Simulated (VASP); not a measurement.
Computed with PBE GGA, VASP's PBE PAW potentials (set 64) (plane waves; VASP).

VASP ran on this input.

**INCAR**
```
# general
SYSTEM =TaC
PREC   =Accurate
ENCUT  =400   # plane-wave cut-off (eV)
LREAL  =F
LASPH  =T

# electronic loop
EDIFF  =1E-6   # SCF stop (eV)
NELM   =100
ALGO   =Normal   # blocked Davidson
LMAXMIX=6

# smearing
ISMEAR =0
SIGMA  =0.05   # width (eV)

# functional
GGA    =PE

# ions
ISIF   =2

# output
LWAVE  =F
LCHARG =F
```

POSCAR:
```
TaC
1
    0.0000000000     2.1892220000     2.1892220000
    2.1892220000     0.0000000000     2.1892220000
    2.1892220000     2.1892220000     0.0000000000
Ta C
1 1
Direct
  0.0000000000   0.0000000000   0.0000000000
  0.5000000000   0.5000000000   0.5000000000
```

File KPOINTS:
```
Automatic mesh
0
Gamma
9 9 9
0 0 0
```

POTCAR, in this order: Ta_pv C (PBE.64 set). Program: vasp_std.

At this cut-off the stress carries a Pulay error, which pulls relaxed volumes low. Unless said otherwise, spin-orbit coupling is left out, though it shifts the bands of the heavy elements here.

Q: What does the run give for the energy per atom (σ→0), pressure, band gap (on the k-mesh)?

A: 
energy per atom (σ→0): -11.041 eV/atom
band gap (on the k-mesh): none (metal, semimetal or under 0.01 eV)
pressure: 24.58 GPa

### OSZICAR
```
...
DAV:   7    -0.221072496687E+02    0.39066E-01   -0.27641E-01   845   0.503E+00    0.633E+00
DAV:   8    -0.220836552456E+02    0.23594E-01   -0.47025E-02   827   0.201E+00    0.326E-01
DAV:   9    -0.220828343084E+02    0.82094E-03   -0.72237E-03   870   0.564E-01    0.149E-01
DAV:  10    -0.220826730215E+02    0.16129E-03   -0.10977E-03   850   0.335E-01    0.309E-02
DAV:  11    -0.220826688914E+02    0.41301E-05   -0.30201E-05   889   0.663E-02    0.186E-02
DAV:  12    -0.220826654193E+02    0.34721E-05   -0.87212E-06   847   0.301E-02    0.587E-03
DAV:  13    -0.220826651633E+02    0.25596E-06   -0.18235E-07   397   0.550E-03
   1 F= -.22082665E+02 E0= -.22081668E+02  d E =-.199423E-02
```

The structure comes from a computed database's TaC entry (Fm-3m); how it stands against other phases isn't given here. The cell was not relaxed at this level: the entry's lattice was scaled by 0.98, so the volume is 5.9 % below the entry's and the crystal is under compression. The electron count is odd and the run is not spin-polarised, which forces a metal.
